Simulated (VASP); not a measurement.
Calculation: HSE06 screened hybrid, VASP's PBE PAW potentials (set 64) (plane waves; VASP).

VASP input:

**POSCAR**
```
Ga35N35Si
1.0
  4.8683178927  -8.4321738171   0.0000000000
  4.8683178927   8.4321738171   0.0000000000
  0.0000000000   0.0000000000  10.5562839806
Ga N Si
35 35 1
Cart
  1.6243007592  -0.9086617071   2.6424296701
  1.6310804405   0.9382733859  10.5363284268
  1.6308138962  -0.9403101185   7.9172390732
  1.6907791375   1.1139335954   5.2673884558
  3.2276141002   1.8810263381   2.7177687594
  3.2465777704   3.7361363342  10.5366347268
  3.2661325210   1.8601134145   7.8702660490
  3.1244858870   3.5962689412   5.2698936214
  4.8419073197   4.6664249027   2.6422297446
  4.8787324836   6.5511641554   0.0172933720
  4.8743360654   4.6774589586   7.9182579900
  4.8846977708   6.5470290190   5.2757596650
  3.2325701203  -3.7415605796   2.6418402906
  3.2487920517  -1.8700392957   0.0084520809
  3.2460188383  -3.7490515213   7.9232139299
  3.2325596861  -1.8251496714   5.2881562471
  4.8699484029  -0.9013054492   2.6484994743
  4.8686216879   0.9342903036  10.5460888852
  4.8910734329  -0.9633186531   7.9056004904
  6.4599842330   1.8532623264   2.6487682066
  6.4877022229   3.7395266339   0.0100380433
  6.5235650922   1.8652814585   7.9065485259
  6.4408807476   3.7325670541   5.2889589279
  4.8593604950  -6.5525405113   2.6216724171
  4.8645047701  -4.6836874901  10.5516284166
  4.8872071862  -6.5571742918   7.9174687040
  4.8238370925  -4.6603515148   5.2731967133
  6.4798142816  -3.7443429221   2.6223310237
  6.4897292780  -1.8740280883   0.0013764275
  6.4979189030  -3.7657733467   7.9184302147
  6.5320824718  -1.8792520704   5.2963585072
  8.1173002358  -0.9406934788   2.6315531496
  8.1130851278   0.9364330918   0.0006847217
  8.1369525295  -0.9512389333   7.9319446281
  8.1368461022   0.9007176803   5.2965738163
  1.6411080839  -0.8441022346   4.6375517793
  1.6009803861   0.9415485696   1.9562434462
  1.6260247990  -0.9445481957   9.9062135900
  1.6331071276   0.9269325835   7.2710395822
  3.2287494046   3.7610968951   1.9573116999
  3.2616773164   1.8624487650   9.8598876260
  3.2582481108   3.7407825919   7.2726732590
  4.7955259682   4.6196792887   4.6377951439
  4.8783530693   6.5507951398   2.0082894330
  4.8752696983   4.6829216286   9.9070494229
  4.8848667862   6.5467177639   7.2605889783
  3.1905392958  -3.7174847258   4.6338879834
  3.2547716050  -1.8597444462   2.0123278081
  3.2369922087  -3.7449648092   9.9132801576
  3.2578160218  -1.8755491369   7.2661501342
  4.9109801683  -0.8053204901   4.7019822771
  4.8624840559   0.9391073406   1.9595965390
  4.8711322454  -0.9387422704   9.8851742447
  4.9320958000   0.8989077487   7.1216161584
  6.3972095010   1.7700686420   4.7018385818
  6.4820586760   3.7305561231   2.0131881674
  6.4915066760   1.8693427382   9.8859887538
  6.4975647563   3.7360258601   7.2664654441
  4.8087617391  -6.5274397748   4.6067361126
  4.8507361627  -4.6763084096   1.9820635552
  4.8654034494  -6.5572721683   9.9019169133
  4.8632555558  -4.6831433636   7.2618942828
  6.4337492149  -3.7147997960   4.6072109364
  6.4778870358  -1.8598012378   1.9971947638
  6.4872331186  -3.7478302896   9.9024325107
  6.5170779407  -1.8903554852   7.2730595356
  8.1369090691  -0.9520987419   4.6216762873
  8.0934036033   0.9390744736   1.9972694432
  8.1222924324  -0.9432284373   9.9180870734
  8.1393272619   0.9212960632   7.2733316777
  4.9247755100   0.9032052432   5.3103077360
```

### INCAR
```
# general
SYSTEM    =  Ga35N35Si
PREC      =  Normal
ENCUT     =  400
LREAL     =  Auto
LASPH     =  .TRUE.
ISYM      =  0
NELECT    =  285.0

# electronic loop
EDIFF     =  1E-5
NELM      =  50
NELMIN    =  4
ALGO      =  Normal
LMAXMIX   =  4

# smearing
ISMEAR    =  0
SIGMA     =  0.05

# functional
GGA       =  PE
LHFCALC   =  .TRUE.
AEXX      =  0.25
HFSCREEN  =  0.2
PRECFOCK  =  Fast

# spin
ISPIN     =  2
MAGMOM    =  71*0.0423
NUPDOWN   =  3

# ions
ISIF      =  0

# output
LWAVE     =  .FALSE.
LCHARG    =  .FALSE.
LORBIT    =  10
```

**KPOINTS**
```
Automatic mesh
0
Gamma
1 1 1
0 0 0
```

POTCAR, in this order: Ga N Si (PBE.64 set). Program: vasp_gam. Read from the step before: WAVECAR.

Output

File OSZICAR:
```
       N       E                     dE             d eps       ncg     rms          rms(c)
DAV:   1    -0.511490639840E+03   -0.51149E+03   -0.21983E+01   720   0.123E+01    0.949E+00
DAV:   2    -0.511657599870E+03   -0.16696E+00   -0.73723E-01   824   0.147E+00    0.655E+00
DAV:   3    -0.511610455744E+03    0.47144E-01   -0.22645E-02   816   0.368E-01    0.382E+00
DAV:   4    -0.511590359259E+03    0.20096E-01   -0.15602E-02   824   0.228E-01    0.216E+00
DAV:   5    -0.511584351741E+03    0.60075E-02   -0.40033E-03   832   0.118E-01    0.120E+00
DAV:   6    -0.511582161221E+03    0.21905E-02   -0.92258E-04   832   0.700E-02    0.668E-01
DAV:   7    -0.511581426660E+03    0.73456E-03   -0.36695E-04   836   0.471E-02    0.370E-01
DAV:   8    -0.511581190754E+03    0.23591E-03   -0.11087E-04   824   0.262E-02    0.206E-01
DAV:   9    -0.511581116902E+03    0.73852E-04   -0.38983E-05   660   0.146E-02    0.114E-01
DAV:  10    -0.511581096576E+03    0.20326E-04   -0.14020E-05   440   0.880E-03    0.625E-02
DAV:  11    -0.511581092449E+03    0.41269E-05   -0.61020E-06   440   0.486E-03
   1 F= -.51158109E+03 E0= -.51158109E+03  d E =-.794529E-11  mag=     3.0000
```

OUTCAR:
```
------------------------ aborting loop because EDIFF is reached ----------------------------------------
  volume of cell :      866.68
      direct lattice vectors                 reciprocal lattice vectors
     4.868317893 -8.432173817  0.000000000     0.102704879 -0.059296690  0.000000000
     4.868317893  8.432173817  0.000000000     0.102704879  0.059296690  0.000000000
     0.000000000  0.000000000 10.556283981     0.000000000  0.000000000  0.094730305
  FREE ENERGIE OF THE ION-ELECTRON SYSTEM (eV)
  ---------------------------------------------------
  free  energy   TOTEN  =      -511.5810924492 eV

  energy  without entropy=     -511.5810924492  energy(sigma->0) =     -511.58109245

  exchange ACFDT corr.  =         0.00000000  see jH, gK, PRB 81, 115126

 total charge

# of ion       s       p       d       tot
------------------------------------------
    1        1.019   1.390   0.381   2.790
    2        1.020   1.393   0.382   2.794
    3        1.022   1.398   0.383   2.803
    4        1.041   1.169   0.268   2.478
    5        1.092   1.188   0.252   2.532
    6        1.019   1.391   0.382   2.793
    7        1.016   1.355   0.368   2.740
    8        1.041   1.169   0.268   2.478
    9        1.019   1.390   0.381   2.790
   10        1.020   1.392   0.381   2.793
   11        1.022   1.398   0.383   2.803
   12        1.019   1.333   0.352   2.703
   13        1.020   1.392   0.382   2.795
   14        1.019   1.381   0.376   2.776
   15        1.022   1.393   0.381   2.795
   16        1.012   1.344   0.362   2.719
   17        1.016   1.365   0.370   2.751
   18        1.025   1.410   0.389   2.823
   19        1.021   1.384   0.377   2.782
   20        1.016   1.366   0.370   2.752
   21        1.019   1.381   0.376   2.776
   22        1.021   1.384   0.377   2.783
   23        1.012   1.345   0.362   2.720
   24        1.020   1.398   0.385   2.803
   25        1.021   1.398   0.384   2.804
   26        1.022   1.400   0.384   2.805
   27        1.020   1.392   0.382   2.794
   28        1.020   1.398   0.385   2.803
   29        1.020   1.385   0.378   2.783
   30        1.022   1.399   0.384   2.805
   31        1.025   1.388   0.378   2.791
   32        1.021   1.394   0.383   2.798
   33        1.020   1.385   0.378   2.783
   34        1.021   1.394   0.382   2.797
   35        1.025   1.388   0.378   2.790
   36        1.244   2.404   0.000   3.648
   37        1.243   2.440   0.000   3.683
   38        1.237   2.451   0.000   3.688
   39        1.244   2.441   0.000   3.685
   40        1.242   2.440   0.000   3.682
   41        1.237   2.447   0.000   3.684
   42        1.244   2.441   0.000   3.685
   43        1.244   2.404   0.000   3.648
   44        1.237   2.448   0.000   3.685
   45        1.237   2.451   0.000   3.688
   46        1.237   2.452   0.000   3.688
   47        1.239   2.436   0.000   3.675
   48        1.237   2.444   0.000   3.682
   49        1.237   2.450   0.000   3.687
   50        1.237   2.453   0.000   3.690
   51        1.243   2.461   0.000   3.704
   52        1.244   2.444   0.000   3.688
   53        1.237   2.449   0.000   3.686
   54        1.246   2.469   0.000   3.716
   55        1.243   2.461   0.000   3.704
   56        1.237   2.445   0.000   3.682
   57        1.237   2.449   0.000   3.686
   58        1.237   2.453   0.000   3.690
   59        1.240   2.438   0.000   3.678
   60        1.236   2.454   0.000   3.689
   61        1.236   2.452   0.000   3.688
   62        1.237   2.450   0.000   3.687
   63        1.240   2.438   0.000   3.678
   64        1.237   2.449   0.000   3.685
   65        1.236   2.452   0.000   3.688
   66        1.237   2.455   0.000   3.692
   67        1.237   2.457   0.000   3.694
   68        1.237   2.448   0.000   3.685
   69        1.237   2.450   0.000   3.687
   70        1.237   2.455   0.000   3.692
   71        0.729   0.871   0.000   1.600
--------------------------------------------------
tot         79.902 134.331  12.885 227.118

 magnetization (x)

# of ion       s       p       d       tot
------------------------------------------
    1        0.009  -0.001  -0.000   0.008
    2        0.010   0.007   0.001   0.018
    3        0.010   0.006   0.001   0.017
    4        0.034   0.062   0.028   0.124
    5        0.151   0.138   0.009   0.298
    6        0.010   0.007   0.001   0.018
    7        0.012  -0.003   0.000   0.009
    8        0.035   0.062   0.028   0.125
    9        0.009  -0.000  -0.000   0.008
   10        0.010  -0.000  -0.000   0.009
   11        0.010   0.006   0.001   0.017
   12        0.002  -0.001  -0.001   0.000
   13        0.010  -0.001  -0.000   0.009
   14        0.010   0.000  -0.000   0.010
...
```
(Selected blocks of OUTCAR.)

The cell is charged, with a uniform compensating background. The supercell is sampled at Γ alone, which is coarse: total energies, pressure and levels can be off, energies of defects by several tenths of an eV.

The cell is a supercell with a defect, built from GaN (wurtzite): Si_Ga-vac_N, charge -1. Its total moment is held at 3 μB (NUPDOWN = 3), a high-spin quartet. The doublet (1 μB) can lie lower, so the energy and moments here aren't necessarily those of the ground state. The cell's shape comes from a PBE relaxation.
